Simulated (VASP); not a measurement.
# ScSn2Pt2 (I4/mmm) in VASP: relaxation of cell and atoms with r2SCAN

Aim: the relaxation of cell and atoms of ScSn2Pt2 with r2SCAN.

Program: VASP 6.6.1. These are calculated values, not measurements. Logs are shortened: lines on timing, memory, paths and dates and some standing lists are left out, and cuts for length are marked.

### Step 1. The cell of the first run

The structure is tetragonal, space group I4/mmm (No. 139). Conventional cell: a = 4.370 Å, b = 4.370 Å, c = 10.211 Å, α = 90.00°, β = 90.00°, γ = 90.00°. Pt (site symmetry -4m2) has 4 Sn at 2.53 Å and 4 Pt at 3.09 Å and 4 Sc at 3.36 Å within 3.4 Å. Within 3.4 Å of Sn (site symmetry 4mm) lie 4 Pt at 2.53 Å and 1 Sn at 2.57 Å and 4 Sc at 3.35 Å. Sc (site symmetry 4/mmm) has 10 Sn at 3.35 to 3.82 Å and 8 Pt at 3.36 Å and 4 Sc at 4.37 Å within 4.4 Å.

### Step 2. Relaxation of cell and atoms, r2SCAN

Input file POSCAR:

```
ScSn2Pt2
1.0
   -2.1850000000      2.1850000000      5.1055000000
    2.1850000000     -2.1850000000      5.1055000000
    2.1850000000      2.1850000000     -5.1055000000
Pt Sn Sc
2 2 1
Direct
    0.2500000000      0.7500000000      0.5000000000
    0.7500000000      0.2500000000      0.5000000000
    0.6258000000      0.6258000000      0.0000000000
    0.3742000000      0.3742000000      0.0000000000
    0.0000000000      0.0000000000      0.0000000000
```

Input file INCAR.step1:

```
SYSTEM = ScSn2Pt2
  ALGO = Normal
  EDIFF = 1E-4
  ENCUT = 600
  GGA = PE
  ISMEAR = -1
  KPAR = 4
  LASPH = .TRUE.
  LCHARG = .FALSE.
  LREAL = .FALSE.
  LWAVE = .TRUE.
  NELM = 100
  PREC = Accurate
  SIGMA = 0.05
```

Input file INCAR.step2:

```
SYSTEM = ScSn2Pt2
  ALGO = Normal
  EDIFF = 1E-7
  EDIFFG = -0.015
  ENCUT = 600
  IBRION = 2
  ISIF = 3
  ISMEAR = -1
  ISTART = 1
  KPAR = 4
  LASPH = .TRUE.
  LCHARG = .FALSE.
  LMIXTAU = .TRUE.
  LREAL = .FALSE.
  LWAVE = .FALSE.
  METAGGA = R2SCAN
  NELM = 100
  NSW = 90
  PREC = Accurate
  SIGMA = 0.05
```

Input file KPOINTS:

```
k-points
0
G
  9 9 9
  0 0 0
```

Potentials or basis: VASP PAW PBE potentials, release 64 (Pt, Sn_d, Sc_sv).

Run with:

```bash
cat potpaw_PBE.64/Pt/POTCAR potpaw_PBE.64/Sn_d/POTCAR potpaw_PBE.64/Sc_sv/POTCAR > POTCAR
cp INCAR.step1 INCAR
mpirun -np 4 vasp_std > vasp.out
cp INCAR.step2 INCAR
mpirun -np 4 vasp_std > vasp.out
```

OUTCAR:

```text
SYSTEM = ScSn2Pt2
   EDIFF = 1E-7
   EDIFFG = -0.015
   ENCUT = 600
   IBRION = 2
   ISIF = 3
   ISMEAR = -1
   ISTART = 1
   LASPH = .TRUE.
   LREAL = .FALSE.
   METAGGA = R2SCAN
   NELM = 100
   NSW = 90
   PREC = Accurate

 ion  position               nearest neighbor table
   1  0.250  0.750  0.500-   4 2.53   3 2.53   4 2.53   3 2.53   2 3.09   2 3.09   2 3.09   2 3.09
                             5 3.36   5 3.36   5 3.36   5 3.36
   2  0.750  0.250  0.500-   4 2.53   3 2.53   4 2.53   3 2.53   1 3.09   1 3.09   1 3.09   1 3.09
                             5 3.36   5 3.36   5 3.36   5 3.36
   3  0.626  0.626  0.000-   1 2.53   2 2.53   1 2.53   2 2.53   4 2.57   5 3.35   5 3.35   5 3.35
                             5 3.35
   4  0.374  0.374  0.000-   1 2.53   2 2.53   1 2.53   2 2.53   3 2.57   5 3.35   5 3.35   5 3.35
                             5 3.35
   5  0.000  0.000  0.000-   3 3.35   3 3.35   3 3.35   4 3.35   3 3.35   4 3.35   4 3.35   4 3.35
                             2 3.36   2 3.36   1 3.36   1 3.36   1 3.36   2 3.36   1 3.36   2 3.36

  LATTYP: Found a body centered tetragonal cell.
 ALAT       =     4.3700000000
 C/A-ratio  =     2.3366132723

  Lattice vectors:

 A1 = (  -2.1850000000,   2.1850000000,   5.1055000000)
 A2 = (   2.1850000000,  -2.1850000000,   5.1055000000)
 A3 = (   2.1850000000,   2.1850000000,  -5.1055000000)

Analysis of symmetry for initial positions (statically):
=====================================================================
 Subroutine PRICEL returns:
 Original cell was already a primitive cell.

 Routine SETGRP: Setting up the symmetry group for a
 body centered tetragonal supercell.

 Subroutine GETGRP returns: Found 16 space group operations
 (whereof 16 operations were pure point group operations)
 out of a pool of 16 trial point group operations.

The static configuration has the point symmetry D_4h.

Analysis of symmetry for dynamics (positions and initial velocities):
=====================================================================
 Subroutine PRICEL returns:
 Original cell was already a primitive cell.

 Routine SETGRP: Setting up the symmetry group for a
 body centered tetragonal supercell.

 Subroutine GETGRP returns: Found 16 space group operations
 (whereof 16 operations were pure point group operations)
 out of a pool of 16 trial point group operations.

The dynamic configuration has the point symmetry D_4h.

 Subroutine INISYM returns: Found 16 space group operations
 (whereof 16 operations are pure point group operations),
 and found     1 'primitive' translations
[... 109 lines left out ...]
   POTIM  = 0.5000    time-step for ionic-motion
   TEBEG  =    0.0;   TEEND  =   0.0 temperature during run
   PSTRESS=    0.0 pullay stress
   NELECT =      59.0000    total number of electrons
   NUPDOWN=      -1.0000    fix difference up-down
   EMIN   =  10.00;   EMAX   =-10.00  energy-range for DOS
   EFERMI =   0.00;   METHOD = LEGACY
   ISMEAR =    -1;   SIGMA  =   0.05  broadening in eV -4-tet -1-fermi 0-gaus
   EFERMI_NEDOS =   21; number of points for ismear=-14 and -15
   IALGO  =     38    algorithm
   IMIX   =      4    mixing-type and parameters
     AMIX     =   0.40;   BMIX     =  1.00
     AMIX_MAG =   1.60;   BMIX_MAG =  1.00
  volume/ion in A,a.u.               =      19.50       131.59
  Fermi-wavevector in a.u.,A,eV,Ry     =   1.384709  2.616720 26.088062  1.917418
  Thomas-Fermi vector in A             =   2.509188
   LORBIT       =      0    0 simple, 1 ext, 2 COOP (PROOUT), +10 PAW based schemes
   METAGGA = R2SCAN    functional components
   LHFCALC =     F    Hartree Fock is set to
   AEXX    =    0.0000 exact exchange contribution
   IVDW    =     0    specifies the selected vdW correction
   LEPSILON=     F    determine dielectric tensor
   LRPA    =     F    only Hartree local field effects (RPA)
 conjugate gradient relaxation of ions
 non-spin polarized calculation
  energy-cutoff  :      600.00
  volume of cell :       97.50
 maximum number of plane-waves:      3288
   NGX = 23   NGY = 23   NGZ = 23

--------------------------------------- Ionic step        1  -------------------------------------------

 number of electron      58.9999999 magnetization

 Free energy of the ion-electron system (eV)
  ---------------------------------------------------
  ext. energy  EPLUGINS =         0.00000000
  ---------------------------------------------------
  free energy    TOTEN  =      -165.63199259 eV

  energy without entropy =     -165.61216473  energy(sigma->0) =     -165.62207866

------------------------ aborting loop because EDIFF is reached ----------------------------------------

  FORCE on cell =-STRESS in cart. coord.  units (eV):
  Direction    XX          YY          ZZ          XY          YZ          ZX
  --------------------------------------------------------------------------------------
  -------------------------------------------------------------------------------------
  Total        9.5370497      9.5370497     10.3765708      0.0000000      0.0000000      0.0000000
  in kB      156.7196577    156.7196577    170.5152722      0.0000000      0.0000000      0.0000000
  external PRESSURE =     161.3181959 kB  Pullay stress =       0.0000000 kB
[... 299 lines left out ...]
--------------------------------------- Ionic step        9  -------------------------------------------

 number of electron      59.0000003 magnetization

 Free energy of the ion-electron system (eV)
  ---------------------------------------------------
  ext. energy  EPLUGINS =         0.00000000
  ---------------------------------------------------
  free energy    TOTEN  =      -166.11461612 eV

  energy without entropy =     -166.09213707  energy(sigma->0) =     -166.10337659

 E-fermi :   8.1038     XC(G=0): -11.9797

 val. band max:        8.1003608122   @ k =   0.3333   0.2222   0.0000
 cond. band min:       8.1190024642   @ k =  -0.3333   0.2222  -0.0000
 fundamental gap:      0.0186416520
 Fermi energy:         8.1037715435

 k-point     1 :       0.0000    0.0000    0.0000
  band No.  band energies     occupation
      1     -44.9844      2.00000
      2     -22.6064      2.00000
      3     -22.5883      2.00000
      4     -22.5883      2.00000
      5     -14.2920      2.00000
      6     -14.1122      2.00000
[... 901 lines left out ...]
     34       9.9336      0.00000
     35      10.1034      0.00000

 [... further k-points ...]

------------------------ aborting loop because EDIFF is reached ----------------------------------------

  FORCE on cell =-STRESS in cart. coord.  units (eV):
  Direction    XX          YY          ZZ          XY          YZ          ZX
  --------------------------------------------------------------------------------------
  -------------------------------------------------------------------------------------
  Total       -0.0304983     -0.0304983      0.0353210      0.0000000      0.0000000      0.0000000
  in kB       -0.4519360     -0.4519360      0.5234012      0.0000000      0.0000000      0.0000000
  external PRESSURE =      -0.1268236 kB  Pullay stress =       0.0000000 kB
[... 20 lines left out ...]
  FREE ENERGIE OF THE ION-ELECTRON SYSTEM (eV)
  ---------------------------------------------------
  free  energy   TOTEN  =      -166.1146161159 eV

  energy  without entropy=     -166.0921370739  energy(sigma->0) =     -166.10337659

 reached required accuracy - stopping structural energy minimisation
```

OUTCAR.step1:

```text
SYSTEM = ScSn2Pt2
   EDIFF = 1E-4
   ENCUT = 600
   GGA = PE
   ISMEAR = -1
   LASPH = .TRUE.
   LREAL = .FALSE.
   NELM = 100
[... 1147 lines left out ...]
      0.00000      0.00000      6.39004        -0.000000     -0.000000     -0.799148
      0.00000      0.00000      3.82096         0.000000      0.000000      0.799148
      0.00000      0.00000      0.00000        -0.000000     -0.000000      0.000000
 -----------------------------------------------------------------------------------
    total drift:                               -0.000000     -0.000000      0.000000

  FREE ENERGIE OF THE ION-ELECTRON SYSTEM (eV)
  ---------------------------------------------------
  free  energy   TOTEN  =       -27.4448975967 eV

  energy  without entropy=      -27.4233956714  energy(sigma->0) =      -27.43414663
```

Run time: 26 min. Hardware: 4 MPI ranks of Intel Xeon 6975P-C (Granite Rapids), shared host; peak memory 0.62 GiB.

What came out:

```
Free energy                           : -166.1146 eV
Relaxed volume                        : 21.62 Å³/atom
Relaxed cell                          : a = 6.210 Å, b = 6.210 Å, c = 6.210 Å, α = 137.48°, β = 137.48°, γ = 61.70°
Space group after relaxing (to 0.1 Å) : I4/mmm (No. 139)
Energy gained by relaxing             : 96.5 meV/atom
Ionic steps                           : 9
Pressure after relaxing               : 0.0 GPa
Largest force after relaxing          : 0.011 eV/Å
Band gap on the k mesh                : zero (an odd number of electrons rules out a gap without spin polarisation)
```

Forces on the atoms (eV/Å):
```
Pt   0.000  0.000  0.000
Pt   0.000  0.000  0.000
Sn   0.000  0.000 -0.011
Sn   0.000  0.000  0.011
Sc   0.000  0.000  0.000
```

Stress tensor (GPa, compression positive):
```
-0.05  0.00  0.00
 0.00 -0.05  0.00
 0.00  0.00  0.05
```

The path:
| step | energy change (eV) | largest force (eV/Å) | pressure (GPa) | volume (Å³) |
| --- | --- | --- | --- | --- |
| 1 | 0.0000 | 0.5856 | 16.13 | 97.50 |
| 2 | 0.6176 | 1.6983 | -13.87 | 127.91 |
| 3 | -0.4652 | 0.6487 | -0.48 | 108.13 |
| 4 | -0.4662 | 0.6110 | 0.04 | 107.69 |
| 5 | -0.4662 | 0.5928 | 0.28 | 107.48 |
| 6 | -0.4804 | 0.2313 | 0.10 | 108.21 |
| 7 | -0.4826 | 0.0228 | 0.12 | 108.01 |
| 8 | -0.4826 | 0.0011 | -0.15 | 108.23 |
| 9 | -0.4826 | 0.0110 | -0.01 | 108.12 |

Final structure:
```
Pt Sn Sc
1.0
    -2.25168    2.25168    5.33132
     2.25168   -2.25168    5.33132
     2.25168    2.25168   -5.33132
Pt Sn Sc
2 2 1
Cartesian
  2.2517 0.0000 2.6657
  0.0000 2.2517 2.6657
  0.0000 0.0000 6.6785
  0.0000 0.0000 3.9842
  0.0000 0.0000 0.0000
```

Caveat: the PAW data sets were made with another functional, which shifts forces and pressure a little; spin-orbit coupling is left out, which moves the levels of the heavy elements.
